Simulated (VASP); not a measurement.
# MoSeS in VASP: single point with PBEsol+D4

Aim: the single point of MoSeS with PBEsol+D4.

Program: VASP 6.6.1. These are calculated values, not measurements. Logs are shortened: lines on timing, memory, paths and dates and some standing lists are left out, and cuts for length are marked.

## 1. The cell of the first run

The cell holds a sheet with vacuum, 3 atoms: a = 3.185 Å, b = 3.185 Å, c = 30.200 Å, α = 90.00°, β = 90.00°, γ = 120.00°.

## 2. Single point, PBEsol+D4

Contents of INCAR:

```
  PREC = Accurate
  ENCUT = 400
  EDIFF = 1E-6
  ISMEAR = 0
  SIGMA = 0.03
  LREAL = False
  LASPH = True
  NELM = 120
  ALGO = Normal
  ISIF = 2
  LWAVE = False
  LCHARG = True
  LDIPOL = True
  IDIPOL = 3
  DIPOL = 0.5 0.5 0.284
  GGA = PS
  IVDW = 13
  LELF = True
  LVHAR = True
  LVACPOTAV = True
  NBANDS = 20
  GGA_COMPAT = False
  NELMDL = -8
```

Contents of KPOINTS:

```
regular mesh
0
Gamma
  12 12 1
```

Contents of POSCAR:

```
MoSeS
1.0
    3.1854282973      0.0000000000      0.0000000000
   -1.5927141486      2.7586618274      0.0000000000
    0.0000000000      0.0000000000     30.1999999990
S Mo Se
1 1 1
Direct
    0.6666666667      0.3333333333      0.2314826019
    0.3333333333      0.6666666667      0.2820827021
    0.6666666667      0.3333333333      0.3384214511
```

Potentials or basis: VASP PAW PBE potentials, release 64 (S, Mo_sv, Se).

The run is started by

```
$ cat potpaw_PBE.64/S/POTCAR potpaw_PBE.64/Mo_sv/POTCAR potpaw_PBE.64/Se/POTCAR > POTCAR
$ mpirun -np 1 vasp_std > vasp.out
```

OUTCAR:

```text
PREC = Accurate
   ENCUT = 400
   EDIFF = 1E-6
   ISMEAR = 0
   LREAL = False
   LASPH = True
   NELM = 120
   ISIF = 2
   GGA = PS
   IVDW = 13
   NELMDL = -8

 ion  position               nearest neighbor table
   1  0.667  0.333  0.231-   2 2.39   2 2.39   2 2.39
   2  0.333  0.667  0.282-   1 2.39   1 2.39   1 2.39   3 2.51   3 2.51   3 2.51
   3  0.667  0.333  0.338-   2 2.51   2 2.51   2 2.51

  LATTYP: Found a hexagonal cell.
 ALAT       =     3.1854282973
 C/A-ratio  =     9.4806717278

  Lattice vectors:

 A1 = (   3.1854282973,   0.0000000000,   0.0000000000)
 A2 = (  -1.5927141486,   2.7586618274,   0.0000000000)
 A3 = (   0.0000000000,   0.0000000000,  30.1999999990)

Analysis of symmetry for initial positions (statically):
=====================================================================
 Subroutine PRICEL returns:
 Original cell was already a primitive cell.

 Routine SETGRP: Setting up the symmetry group for a
 hexagonal supercell.

 Subroutine GETGRP returns: Found  6 space group operations
 (whereof  6 operations were pure point group operations)
 out of a pool of 24 trial point group operations.

The static configuration has the point symmetry C_3v.

Analysis of symmetry for dynamics (positions and initial velocities):
=====================================================================
 Subroutine PRICEL returns:
 Original cell was already a primitive cell.

 Routine SETGRP: Setting up the symmetry group for a
 hexagonal supercell.

 Subroutine GETGRP returns: Found  6 space group operations
 (whereof  6 operations were pure point group operations)
 out of a pool of 24 trial point group operations.

The dynamic configuration has the point symmetry C_3v.

 Subroutine INISYM returns: Found  6 space group operations
 (whereof  6 operations are pure point group operations),
 and found     1 'primitive' translations

----------------------------------------------------------------------------------------

                                     Primitive cell

  volume of cell :     265.3831

  direct lattice vectors                    reciprocal lattice vectors
     3.185428297  0.000000000  0.000000000     0.313929527  0.181247297  0.000000000
    -1.592714149  2.758661827  0.000000000     0.000000000  0.362494594  0.000000000
     0.000000000  0.000000000 30.199999999     0.000000000  0.000000000  0.033112583

  length of vectors
     3.185428297  3.185428297 30.199999999     0.362494594  0.362494594  0.033112583

  position of ions in fractional coordinates (direct lattice)
     0.666666667  0.333333333  0.231482602
     0.333333333  0.666666667  0.282082702
     0.666666667  0.333333333  0.338421451

  ion indices of the primitive-cell ions
   primitive index   ion index
                 1           1
                 2           2
                 3           3

----------------------------------------------------------------------------------------

 KPOINTS: regular mesh

Automatic generation of k-mesh.
 Grid dimensions read from file:
 generate k-points for:   12   12    1

 Generating k-lattice:

  Cartesian coordinates                     Fractional coordinates (reciprocal lattice)
     0.026160794  0.015103941  0.000000000     0.083333333  0.000000000  0.000000000
     0.000000000  0.030207883  0.000000000     0.000000000  0.083333333  0.000000000
     0.000000000  0.000000000  0.033112583     0.000000000  0.000000000  1.000000000

  Length of vectors
     0.030207883  0.030207883  0.033112583

  Shift w.r.t. Gamma in fractional coordinates (k-lattice)
     0.000000000  0.000000000  0.000000000

 Subroutine IBZKPT returns following result:
 ===========================================

 Found     19 irreducible k-points:

 Following reciprocal coordinates:
            Coordinates               Weight
  0.000000  0.000000  0.000000      1.000000
  0.083333 -0.000000  0.000000      6.000000
  0.166667 -0.000000  0.000000      6.000000
  0.250000  0.000000  0.000000      6.000000
  0.333333  0.000000  0.000000      6.000000
  0.416667 -0.000000  0.000000      6.000000
[... 11 lines left out ...]
  0.333333  0.250000  0.000000     12.000000
  0.333333  0.333333  0.000000      2.000000
   k-points           NKPTS =     19   k-points in BZ     NKDIM =     19   number of bands    NBANDS=     20
   number of dos      NEDOS =    301   number of ions     NIONS =      3
   total plane-waves  NPLWV = 115200
   dimension x,y,z NGX =    24 NGY =   24 NGZ =  200
   dimension x,y,z NGXF=    48 NGYF=   48 NGZF=  400
   ions per type =               1   1   1
   NGX,Y,Z   is equivalent  to a cutoff of  12.53, 12.53, 11.01 a.u.
   NGXF,Y,Z  is equivalent  to a cutoff of  25.05, 25.05, 22.02 a.u.
 SYSTEM =  unknown system
   PREC   = accura    normal or accurate (medium, high low for compatibility)
   ISTART =      0    job   : 0-new  1-cont  2-samecut
   ICHARG =      2    charge: 1-file 2-atom 10-const
   ISPIN  =      1    spin polarized calculation?
   LNONCOLLINEAR =      F non collinear calculations
   LSORBIT =      F    spin-orbit coupling
   LASPH  =      T    aspherical Exc in radial PAW
   ENCUT  =  400.0 eV  29.40 Ry    5.42 a.u.   5.19  5.19 49.25*2*pi/ulx,y,z
   NELM   =    120;   NELMIN=  2; NELMDL= -8     # of ELM steps
   EDIFF  = 0.1E-05   stopping-criterion for ELM
   LREAL  =      F    real-space projection
   EDIFFG = 0.1E-04   stopping-criterion for IOM
   NSW    =      0    number of steps for IOM
   IBRION =     -1    ionic relax: 0-MD 1-quasi-New 2-CG
   NFREE  =      0    steps in history (QN), initial steepest desc. (CG)
   ISIF   =      2    stress and relaxation
   ISYM   =      2    0-nonsym 1-usesym 2-fastsym
   POTIM  = 0.5000    time-step for ionic-motion
   TEBEG  =    0.0;   TEEND  =   0.0 temperature during run
   PSTRESS=    0.0 pullay stress
   NELECT =      26.0000    total number of electrons
   NUPDOWN=      -1.0000    fix difference up-down
   EMIN   =  10.00;   EMAX   =-10.00  energy-range for DOS
   EFERMI =   0.00;   METHOD = LEGACY
   ISMEAR =     0;   SIGMA  =   0.03  broadening in eV -4-tet -1-fermi 0-gaus
   EFERMI_NEDOS =   21; number of points for ismear=-14 and -15
   IALGO  =     38    algorithm
   IMIX   =      4    mixing-type and parameters
     AMIX     =   0.40;   BMIX     =  1.00
     AMIX_MAG =   1.60;   BMIX_MAG =  1.00
  volume/ion in A,a.u.               =      88.46       596.96
  Fermi-wavevector in a.u.,A,eV,Ry     =   0.754701  1.426178  7.749517  0.569573
  Thomas-Fermi vector in A             =   1.852428
   LORBIT       =      0    0 simple, 1 ext, 2 COOP (PROOUT), +10 PAW based schemes
   GGA     = PS    functional components
   LHFCALC =     F    Hartree Fock is set to
   AEXX    =    0.0000 exact exchange contribution
   IVDW    =    13    specifies the selected vdW correction
   LEPSILON=     F    determine dielectric tensor
   LRPA    =     F    only Hartree local field effects (RPA)
 non-spin polarized calculation
 Gauss-broadening in eV      SIGMA  =   0.03
  energy-cutoff  :      400.00
  volume of cell :      265.38
 maximum number of plane-waves:      4859
 NGX is ok and might be reduce to    24
   NGX = 11   NGY = 11   NGZ = 99

 number of electron      26.0000000 magnetization

 dipolmoment           0.000000      0.000000     -0.034368 electrons x Angstroem

 Free energy of the ion-electron system (eV)
  ---------------------------------------------------
  ext. energy  EPLUGINS =         0.00000000
  ---------------------------------------------------
  free energy    TOTEN  =       -22.47686287 eV

  energy without entropy =      -22.47686287  energy(sigma->0) =      -22.47686287

 E-fermi :  -2.9074     XC(G=0):  -2.6536

 val. band max:       -3.0853168621   @ k =   0.3333   0.3333   0.0000
 cond. band min:      -1.3506294047   @ k =   0.1667   0.1667   0.0000
 fundamental gap:      1.7346874574
 Fermi energy:        -2.9074463846

 k-point     1 :       0.0000    0.0000    0.0000
  band No.  band energies     occupation
      1     -63.7282      2.00000
      2     -37.9600      2.00000
      3     -37.6966      2.00000
      4     -37.6966      2.00000
      5     -17.5186      2.00000
      6     -16.1415      2.00000
[... 12 lines left out ...]
     19       2.4117      0.00000
     20       2.5659      0.00000

 k-point     2 :       0.0833   -0.0000    0.0000
  band No.  band energies     occupation
      1     -63.7256      2.00000
      2     -37.9548      2.00000
      3     -37.7224      2.00000
      4     -37.7024      2.00000
      5     -17.4118      2.00000
      6     -16.0884      2.00000
[... 12 lines left out ...]
     19       2.5616      0.00000
     20       2.7225      0.00000

 k-point     3 :       0.1667   -0.0000    0.0000
  band No.  band energies     occupation
      1     -63.7187      2.00000
      2     -37.9405      2.00000
      3     -37.7925      2.00000
      4     -37.7184      2.00000
      5     -17.1060      2.00000
      6     -15.9372      2.00000
[... 12 lines left out ...]
     19       2.9759      0.00000
     20       3.1265      0.00000

 k-point     4 :       0.2500    0.0000    0.0000
  band No.  band energies     occupation
      1     -63.7092      2.00000
      2     -37.9209      2.00000
      3     -37.8871      2.00000
      4     -37.7402      2.00000
      5     -16.6468      2.00000
      6     -15.7134      2.00000
[... 314 lines left out ...]
 k-point    18 :       0.3333    0.2500    0.0000
  band No.  band energies     occupation
      1     -63.6867      2.00000
      2     -38.0076      2.00000
      3     -37.8923      2.00000
      4     -37.8742      2.00000
      5     -15.2910      2.00000
      6     -15.0217      2.00000
[... 12 lines left out ...]
     19       4.8929      0.00000
     20       5.9990      0.00000

 k-point    19 :       0.3333    0.3333    0.0000
  band No.  band energies     occupation
      1     -63.6855      2.00000
      2     -37.9794      2.00000
      3     -37.9360      2.00000
      4     -37.8716      2.00000
      5     -15.2067      2.00000
      6     -14.9658      2.00000
[... 12 lines left out ...]
     19       4.0986      0.00000
     20       6.3754      0.00000

------------------------ aborting loop because EDIFF is reached ----------------------------------------

  DFT-D4 for vdW energy calculation

  Edisp (eV):   -0.54112

  FORCE on cell =-STRESS in cart. coord.  units (eV):
  Direction    XX          YY          ZZ          XY          YZ          ZX
  --------------------------------------------------------------------------------------
  -------------------------------------------------------------------------------------
  Total      -0.04080    -0.04080    -0.02725    -0.00000    -0.00000     0.00000
  in kB      -0.24633    -0.24633    -0.16449    -0.00000    -0.00000     0.00000
  external pressure =       -0.22 kB  Pullay stress =        0.00 kB

 VOLUME and BASIS-vectors are now :
 -----------------------------------------------------------------------------
  energy-cutoff  :      400.00
  volume of cell :      265.38
      direct lattice vectors                 reciprocal lattice vectors
     3.185428297  0.000000000  0.000000000     0.313929527  0.181247297  0.000000000
    -1.592714149  2.758661827  0.000000000     0.000000000  0.362494594  0.000000000
     0.000000000  0.000000000 30.199999999     0.000000000  0.000000000  0.033112583

 POSITION                                       TOTAL-FORCE (eV/Angst)
 -----------------------------------------------------------------------------------
      1.59271      0.91955      6.99077        -0.000000     -0.000000     -0.001343
     -0.00000      1.83911      8.51890         0.000000      0.000000     -0.043520
      1.59271      0.91955     10.22033        -0.000000     -0.000000      0.044863
 -----------------------------------------------------------------------------------
    total drift:                                0.000000     -0.000000      0.000375

  FREE ENERGIE OF THE ION-ELECTRON SYSTEM (eV)
  ---------------------------------------------------
  free  energy   TOTEN  =       -23.0179800432 eV

  energy  without entropy=      -23.0179800432  energy(sigma->0) =      -23.01798004

 vacuum level on the upper side and lower side of the slab         2.210         2.918
```

It took 75 s on 1 thread of Intel Xeon (Emerald Rapids), shared host; peak memory 0.34 GiB.

What came out:

```
Free energy                : -23.0180 eV
Largest force              : 0.045 eV/Å
Band gap on the k mesh     : 1.73 eV (least direct gap 1.76 eV)
Dispersion energy per atom : -0.180 eV
```

Forces on the atoms (eV/Å):
```
S    0.000  0.000 -0.001
Mo   0.000  0.000 -0.044
Se   0.000  0.000  0.045
```

Levels at points of the mesh, in eV from the valence-band top:
```tsv
k point	band 9	band 10	band 11	band 12	band 13	band 14	band 15	band 16	band 17	band 18
(0.00, 0.00, 0.00)	-2.44	-2.05	-1.12	-1.12	-0.14	3.00	3.00	3.38	3.38	4.85
(0.50, 0.00, 0.00)	-4.02	-3.00	-1.98	-0.67	-0.62	2.30	2.69	3.82	4.40	5.92
```

Caveat: the PAW data sets were made with another functional, which shifts forces and pressure a little.
